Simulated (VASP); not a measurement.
All values below come from modified Becke-Johnson potential (mBJ), VASP's LDA PAW potentials (set 64) (plane waves; VASP).

VASP input:

**KPOINTS**
```
kpoints
0
Gamma
  5 5 4
0 0 0
```

File KPOINTS_OPT:
```
k-points along high-symmetry lines
15
Line-mode
Reciprocal
  0.000000   0.000000   0.000000 ! GAMMA
  0.500000   0.500000   0.000000 ! S

  0.000000   0.000000   0.000000 ! GAMMA
  0.000000   0.000000   0.500000 ! Z

  0.000000   0.000000   0.000000 ! GAMMA
  0.500000   0.000000   0.000000 ! X

  0.000000   0.000000   0.000000 ! GAMMA
  0.000000   0.500000   0.000000 ! Y

  0.000000   0.000000   0.000000 ! GAMMA
  0.500000   0.000000   0.500000 ! U

  0.000000   0.000000   0.000000 ! GAMMA
  0.000000   0.500000   0.500000 ! T

  0.500000   0.500000   0.000000 ! S
  0.500000   0.500000   0.500000 ! R

  0.000000   0.000000   0.500000 ! Z
  0.500000   0.500000   0.500000 ! R
```

### POSCAR
```
Sn
1
    4.6639329428     0.0000000000     0.0000000000
    0.0000000000     4.6177553889     0.0000000000
    0.0000000000     0.0000000000     6.3459088023
Sn
4
Direct
  0.0000000000   0.0000000000   0.0008703072
  0.5000000000   0.0000000000   0.2491296928
  0.5000000000   0.5000000000   0.5008703072
  0.0000000000   0.5000000000   0.7491296928
```

INCAR:
```
LMIXTAU = T
SIGMA = 0.05   # width (eV)
ISIF = 0
LORBIT = 11
METAGGA = MBJ
ENCUT = 400   # plane-wave cut-off (eV)
SYSTEM = Sn
EDIFF = 1E-6
ALGO = Normal
PREC = Accurate
LWAVE = F
NELM = 200
LASPH = T   # aspherical one-centre terms
LMAXMIX = 4   # l cut-off of mixed one-centre charges
LCHARG = F
LREAL = F   # projection in real space or not
ISMEAR = 0   # Gaussian
```

POTCAR, in this order: Sn_d (LDA.64 set). Program: vasp_std. Read from the step before: WAVECAR.

What VASP printed:

**OSZICAR**
```
       N       E                     dE             d eps       ncg     rms          rms(c)
DAV:   1    -0.316813842235E+03   -0.31681E+03   -0.33619E+00  2411   0.210E+01    0.175E+00
DAV:   2    -0.317034725278E+03   -0.22088E+00   -0.15850E+00  1784   0.752E+00    0.222E+00
DAV:   3    -0.316900207029E+03    0.13452E+00   -0.97035E-02  2693   0.176E+00    0.212E+00
DAV:   4    -0.315917901608E+03    0.98231E+00   -0.88065E-01  2041   0.760E+00    0.545E-01
DAV:   5    -0.315931492631E+03   -0.13591E-01   -0.63886E-01  1980   0.634E+00    0.495E-01
DAV:   6    -0.315601616494E+03    0.32988E+00   -0.14174E-01  1797   0.327E+00    0.318E-01
DAV:   7    -0.315624938930E+03   -0.23322E-01   -0.48397E-03  1828   0.597E-01    0.245E-01
DAV:   8    -0.315617785694E+03    0.71532E-02   -0.22842E-04  3087   0.785E-02    0.240E-01
DAV:   9    -0.315620624179E+03   -0.28385E-02   -0.36230E-05  2186   0.733E-02    0.230E-01
DAV:  10    -0.315561549561E+03    0.59075E-01   -0.97299E-03  2022   0.931E-01    0.116E-01
DAV:  11    -0.315582640285E+03   -0.21091E-01   -0.25875E-03  1786   0.328E-01    0.766E-02
DAV:  12    -0.315572947208E+03    0.96931E-02   -0.24316E-04  2431   0.149E-01    0.960E-02
DAV:  13    -0.315573418008E+03   -0.47080E-03   -0.47676E-04  2006   0.127E-01    0.489E-02
DAV:  14    -0.315581292773E+03   -0.78748E-02   -0.63494E-04  1820   0.219E-01    0.423E-02
DAV:  15    -0.315584430541E+03   -0.31378E-02   -0.63140E-05  1956   0.980E-02    0.232E-02
DAV:  16    -0.315582247553E+03    0.21830E-02   -0.48737E-05  2165   0.631E-02    0.132E-02
DAV:  17    -0.315586497438E+03   -0.42499E-02   -0.74173E-06  1692   0.158E-02    0.921E-03
DAV:  18    -0.315588676944E+03   -0.21795E-02   -0.58377E-05  1854   0.544E-02    0.741E-03
DAV:  19    -0.315590810844E+03   -0.21339E-02   -0.16153E-05  1860   0.300E-02    0.376E-03
DAV:  20    -0.315591396552E+03   -0.58571E-03   -0.52702E-07  1290   0.538E-03    0.379E-03
DAV:  21    -0.315591380404E+03    0.16148E-04   -0.14662E-07   959   0.261E-03    0.370E-03
DAV:  22    -0.315591203534E+03    0.17687E-03   -0.10061E-07   958   0.317E-03    0.288E-03
DAV:  23    -0.315590975210E+03    0.22832E-03   -0.34288E-07   955   0.415E-03    0.932E-04
DAV:  24    -0.315590928902E+03    0.46308E-04   -0.12204E-07   948   0.301E-03    0.552E-04
DAV:  25    -0.315591004030E+03   -0.75127E-04   -0.22028E-08   948   0.155E-03    0.704E-04
DAV:  26    -0.315590743439E+03    0.26059E-03   -0.28432E-08   948   0.186E-03    0.245E-04
DAV:  27    -0.315590722652E+03    0.20787E-04   -0.10658E-08   932   0.997E-04    0.162E-04
DAV:  28    -0.315590695570E+03    0.27083E-04   -0.30766E-09   924   0.505E-04    0.132E-04
DAV:  29    -0.315590681366E+03    0.14204E-04   -0.13430E-09   921   0.266E-04    0.168E-04
DAV:  30    -0.315590690870E+03   -0.95046E-05   -0.81899E-10   921   0.289E-04    0.143E-04
DAV:  31    -0.315590690166E+03    0.70429E-06   -0.32516E-10   921   0.134E-04
   1 F= -.31559069E+03 E0= -.31559068E+03  d E =-.126079E-04
       N       E                     dE             ncg
       N       E                     dE             ncg
       N       E                     dE             ncg
       N       E                     dE             ncg
       N       E                     dE             ncg
```

**OUTCAR**
```
------------------------ aborting loop because EDIFF is reached ----------------------------------------
  volume of cell :      136.67
      direct lattice vectors                 reciprocal lattice vectors
     4.663932943  0.000000000  0.000000000     0.214411316  0.000000000  0.000000000
     0.000000000  4.617755389  0.000000000     0.000000000  0.216555429  0.000000000
     0.000000000  0.000000000  6.345908802     0.000000000  0.000000000  0.157581842
 POSITION                                       TOTAL-FORCE (eV/Angst)
 -----------------------------------------------------------------------------------
      0.00000      0.00000      0.00552         0.000000      0.000000     -0.048219
      2.33197      0.00000      1.58095        -0.000000     -0.000000      0.048219
      2.33197      2.30888      3.17848         0.000000      0.000000     -0.048219
      0.00000      2.30888      4.75391        -0.000000     -0.000000      0.048219
 -----------------------------------------------------------------------------------
    total drift:                                0.000000     -0.000000     -0.000000
  FREE ENERGIE OF THE ION-ELECTRON SYSTEM (eV)
  ---------------------------------------------------
  free  energy   TOTEN  =      -315.5906901661 eV

  energy  without entropy=     -315.5906775581  energy(sigma->0) =     -315.59068386

     CMBJ =    1.0000

     CMBJA=   -0.0120

     CMBJB=    1.0230

     CMBJE=    0.5000

    CMBJ =    1.1971

 total charge

# of ion       s       p       d       tot
------------------------------------------
    1        1.047   1.257   9.962  12.266
    2        1.047   1.257   9.962  12.266
    3        1.047   1.257   9.962  12.266
    4        1.047   1.257   9.962  12.266
--------------------------------------------------
tot          4.187   5.029  39.847  49.063
```
(Selected blocks of OUTCAR.)

**OUTCAR**
```
 val. band max:        5.6820662534   @ k =   0.0000   0.0000   0.0000

 cond. band min:       5.8770316797   @ k =   0.0000   0.0000   0.0000


 Fermi energy:         5.7795495662

 k-point     1 :       0.0000    0.0000    0.0000
  band No.  band energies     occupation
      1     -16.6228      2.00000
      2     -16.6148      2.00000
      3     -16.5825      2.00000
      4     -16.5792      2.00000
      5     -16.5677      2.00000
      6     -16.4896      2.00000
      7     -16.4833      2.00000
      8     -16.4729      2.00000
      9     -16.4704      2.00000
     10     -16.3274      2.00000
     11     -16.3270      2.00000
     12     -16.2859      2.00000
     13     -16.2777      2.00000
     14     -16.2325      2.00000
     15     -16.2219      2.00000
     16     -16.2034      2.00000
     17     -16.1987      2.00000
     18     -16.1752      2.00000
     19     -16.1621      2.00000
     20     -16.1556      2.00000
     21      -4.8106      2.00000
     22      -1.6522      2.00000
     23      -1.6186      2.00000
     24       3.0819      2.00000
     25       3.1756      2.00000
     26       5.4628      2.00000
     27       5.6031      2.00000
     28       5.6821      1.99417
     29       5.8770      0.00583
     30       6.6418      0.00000
     31       6.7730      0.00000
     32       7.8723      0.00000
     33       7.9626      0.00000

 k-point     2 :       0.2000    0.0000    0.0000
  band No.  band energies     occupation
      1     -16.6360      2.00000
      2     -16.6227      2.00000
      3     -16.5946      2.00000
      4     -16.5927      2.00000
      5     -16.5661      2.00000
      6     -16.4736      2.00000
      7     -16.4721      2.00000
      8     -16.4596      2.00000
      9     -16.4143      2.00000
     10     -16.3418      2.00000
     11     -16.3387      2.00000
     12     -16.3212      2.00000
     13     -16.2782      2.00000
     14     -16.2529      2.00000
     15     -16.2418      2.00000
...
```

mBJ is a potential without an energy functional, so only the levels count. The band edges printed above are those of the 5×5×4 mesh, which misses the valence top: on the KPOINTS_OPT lines it lies at 5.834 eV, just off Γ towards Y, leaving a gap of only 0.043 eV over the points sampled. Unless said otherwise, spin-orbit coupling is left out, though it shifts the bands of the heavy elements here.

The compound is Sn in the diamond structure, grey tin, stable below 13 °C. This cell is a (001) film, modelled as strained bulk, held at an in-plane strain of +1 % and +0 % counted from an in-plane length of 4.618 Å. Against the cubic starting cell (4.588 Å in plane, 6.489 Å along c), both in-plane axes are stretched and c is shortened.
